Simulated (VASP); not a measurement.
These are PBE GGA, VASP's PBE PAW potentials (set 64) (plane waves; VASP) values and carry that method's errors.

A VASP calculation is set up with these files.

File POSCAR:
```
Ca(CdAs)2
4.4507510
  0.9999998898   0.0000000000   0.0000000000
 -0.4999999449   0.8660252602   0.0000000000
  0.0000000000   0.0000000000   1.6189169816
Ca Cd As
1 2 2
direct
  0.0000000000   1.0000000000   0.0000000000
  0.3333330000   0.6666670000   0.6338632393
  0.6666670000   0.3333330000   0.3661367607
  0.3333330000   0.6666670000   0.2339741644
  0.6666670000   0.3333330000   0.7660258356
```

File KPOINTS:
```
k-points along high-symmetry lines
10
Line-mode
Reciprocal
  0.000000   0.000000   0.000000 ! GAMMA
  0.500000   0.000000   0.000000 ! M

  0.500000   0.000000   0.000000 ! M
  0.333333   0.333333   0.000000 ! K

  0.333333   0.333333   0.000000 ! K
  0.000000   0.000000   0.000000 ! GAMMA

  0.000000   0.000000   0.000000 ! GAMMA
  0.000000   0.000000   0.500000 ! A

  0.000000   0.000000   0.500000 ! A
  0.500000   0.000000   0.500000 ! L

  0.500000   0.000000   0.500000 ! L
  0.333333   0.333333   0.500000 ! H

  0.333333   0.333333   0.500000 ! H
  0.000000   0.000000   0.500000 ! A

  0.500000   0.000000   0.500000 ! L
  0.500000   0.000000   0.000000 ! M

  0.333333   0.333333   0.500000 ! H
  0.333333   0.333333   0.000000 ! K
```

**INCAR**
```
SYSTEM = Ca(CdAs)2
PREC = Accurate
ENCUT = 400
EDIFF = 1E-6
NELM = 100
ALGO = Normal
LREAL = .FALSE.
LASPH = .TRUE.
ISMEAR = 0
SIGMA = 0.05
GGA = PE
LMAXMIX = 4
LWAVE = .FALSE.
LCHARG = .FALSE.
ICHARG = 11
```

POTCAR, in this order: Ca_sv Cd As (PBE.64 set). Program: vasp_std. Read from the step before: CHGCAR.

The resulting files:

**OUTCAR**
```
 ion  position               nearest neighbor table
   1  0.000  0.000  0.000-
   2  0.333  0.667  0.634-   5 2.74   5 2.74   5 2.74   4 2.88   3 3.21   3 3.21   3 3.21
   3  0.667  0.333  0.366-   4 2.74   4 2.74   4 2.74   5 2.88   2 3.21   2 3.21   2 3.21
   4  0.333  0.667  0.234-   3 2.74   3 2.74   3 2.74   2 2.88
   5  0.667  0.333  0.766-   2 2.74   2 2.74   2 2.74   3 2.88
  LATTYP: Found a hexagonal cell.
 ALAT       =     4.4507505095
 C/A-ratio  =     1.6189171600
 Subroutine PRICEL returns:
 Original cell was already a primitive cell.
 Subroutine GETGRP returns: Found 12 space group operations
The static configuration has the point symmetry D_3d.
The dynamic configuration has the point symmetry D_3d.
 Subroutine INISYM returns: Found 12 space group operations
   k-points           NKPTS =     90   k-points in BZ     NKDIM =     90   number of bands    NBANDS=     26
   number of dos      NEDOS =    301   number of ions     NIONS =      5
   total plane-waves  NPLWV =  43200
   dimension x,y,z NGX =    30 NGY =   30 NGZ =   48
   dimension x,y,z NGXF=    60 NGYF=   60 NGZF=   96
   ions per type =               1   2   2
   PREC   = accura    normal or accurate (medium, high low for compatibility)
   ISTART =      0    job   : 0-new  1-cont  2-samecut
   ICHARG =     11    charge: 1-file 2-atom 10-const
   ISPIN  =      1    spin polarized calculation?
   LNONCOLLINEAR =      F non collinear calculations
   LSORBIT =      F    spin-orbit coupling
   INIWAV =      1    electr: 0-lowe 1-rand  2-diag
   ENCUT  =  400.0 eV  29.40 Ry    5.42 a.u.   7.26  7.26 11.75*2*pi/ulx,y,z
   NELM   =    100;   NELMIN=  2; NELMDL= -5     # of ELM steps
   EDIFF  = 0.1E-05   stopping-criterion for ELM
   LREAL  =      F    real-space projection
   NLSPLINE    = F    spline interpolate recip. space projectors
   LMAXMIX     =    4 max onsite mixed and CHGCAR
   VOSKOWN=      0    Vosko Wilk Nusair interpolation
   EDIFFG = 0.1E-04   stopping-criterion for IOM
   NSW    =      0    number of steps for IOM
   NBLOCK =      1;   KBLOCK =      1    inner block; outer block
   IBRION =     -1    ionic relax: 0-MD 1-quasi-New 2-CG
   NFREE  =      0    steps in history (QN), initial steepest desc. (CG)
   ISIF   =      2    stress and relaxation
   ISYM   =      2    0-nonsym 1-usesym 2-fastsym
   TEIN   =    0.0    initial temperature
   TEBEG  =    0.0;   TEEND  =   0.0 temperature during run
   SMASS  =  -3.00    Nose mass-parameter (am)
   PSTRESS=    0.0 pullay stress
   NELECT =      44.0000    total number of electrons
   EFERMI =   0.00;   METHOD = LEGACY
   ISMEAR =     0;   SIGMA  =   0.05  broadening in eV -4-tet -1-fermi 0-gaus
   IALGO  =     38    algorithm
   LDIAG  =      T    sub-space diagonalisation (order eigenvalues)
   IMIX   =      4    mixing-type and parameters
     AMIX     =   0.40;   BMIX     =  1.00
     AMIX_MAG =   1.60;   BMIX_MAG =  1.00
     AMIN     =   0.10
   GGA     = PE    functional components
   VOSKOWN =     0    Vosko Wilk Nusair interpolation
   LHFCALC =     F    Hartree Fock is set to
   LHFONE  =     F    Hartree Fock one center treatment
   AEXX    =    0.0000 exact exchange contribution
   IVDW    =     0    specifies the selected vdW correction
   LEPSILON=     F    determine dielectric tensor
   LRPA    =     F    only Hartree local field effects (RPA)
  energy-cutoff  :      400.00
  volume of cell :      123.61
      direct lattice vectors                 reciprocal lattice vectors
     4.450750509  0.000000000  0.000000000     0.224681208  0.129719763  0.000000000
    -2.225375255  3.854462793  0.000000000     0.000000000  0.259439526  0.000000000
     0.000000000  0.000000000  7.205396375     0.000000000  0.000000000  0.138784870
 k-point     1 :   0.0000 0.0000 0.0000  plane waves:    2273
 k-point     2 :   0.0556 0.0000 0.0000  plane waves:    2263
 k-point     3 :   0.1111 0.0000 0.0000  plane waves:    2253
 k-point     4 :   0.1667 0.0000 0.0000  plane waves:    2231
 k-point     5 :   0.2222 0.0000 0.0000  plane waves:    2239
 k-point     6 :   0.2778 0.0000 0.0000  plane waves:    2243
...
```

File OSZICAR:
```
       N       E                     dE             d eps       ncg     rms          rms(c)
DAV:   1     0.285481569235E+03    0.28548E+03   -0.18804E+04  4680   0.129E+03
DAV:   2     0.151246842898E+01   -0.28397E+03   -0.27984E+03  4940   0.361E+02
DAV:   3    -0.143645860091E+02   -0.15877E+02   -0.15614E+02  7000   0.792E+01
DAV:   4    -0.147405940645E+02   -0.37601E+00   -0.37527E+00  6772   0.870E+00
DAV:   5    -0.147506497572E+02   -0.10056E-01   -0.10048E-01  6406   0.106E+00
DAV:   6    -0.147508133401E+02   -0.16358E-03   -0.16356E-03  6290   0.127E-01
DAV:   7    -0.147508177066E+02   -0.43665E-05   -0.43661E-05  6134   0.177E-02
DAV:   8    -0.147508178045E+02   -0.97890E-07   -0.98328E-07  4346   0.273E-03
   1 F= -.14750818E+02 E0= -.14750802E+02  d E =-.309016E-04
```

**OUTCAR**
```
 val. band max:        3.0859282087   @ k =   0.0000   0.0000   0.0000

 cond. band min:       3.2979461064   @ k =   0.0000   0.0000   0.0000



 k-point     1 :       0.0000    0.0000    0.0000
  band No.  band energies     occupation
      1     -38.1088      2.00000
      2     -19.1610      2.00000
      3     -19.1025      2.00000
      4     -19.1025      2.00000
      5      -8.2285      2.00000
      6      -7.6458      2.00000
      7      -5.8394      2.00000
      8      -5.8394      2.00000
      9      -5.8359      2.00000
     10      -5.8359      2.00000
     11      -5.5122      2.00000
     12      -5.5122      2.00000
     13      -5.3959      2.00000
     14      -5.3252      2.00000
     15      -5.2451      2.00000
     16      -5.2451      2.00000
     17      -1.8525      2.00000
     18       1.8134      2.00000
     19       1.8135      2.00000
     20       2.8233      2.00000
     21       3.0859      1.99817
     22       3.0859      1.99817
     23       3.2979      0.00397
     24       3.8717      0.00000
     25       5.4915      0.00000
     26       5.6632      0.00000

 k-point     2 :       0.0556    0.0000    0.0000
  band No.  band energies     occupation
      1     -38.1087      2.00000
      2     -19.1607      2.00000
      3     -19.1037      2.00000
      4     -19.1027      2.00000
      5      -8.2133      2.00000
      6      -7.6430      2.00000
      7      -5.8406      2.00000
      8      -5.8403      2.00000
      9      -5.8274      2.00000
     10      -5.8268      2.00000
     11      -5.5214      2.00000
     12      -5.5129      2.00000
     13      -5.3955      2.00000
     14      -5.3036      2.00000
     15      -5.2531      2.00000
     16      -5.2456      2.00000
     17      -1.8224      2.00000
     18       1.5603      2.00000
     19       1.7885      2.00000
     20       2.5750      2.00000
     21       2.9433      2.00000
     22       3.0226      2.00000
     23       3.7258      0.00000
...
```

The density is held fixed in this step, so its total energy and stress have no physical meaning.

The structure comes from a computed database's CaCd2As2 entry (P-3m1); how it stands against other phases isn't given here. It was relaxed first.
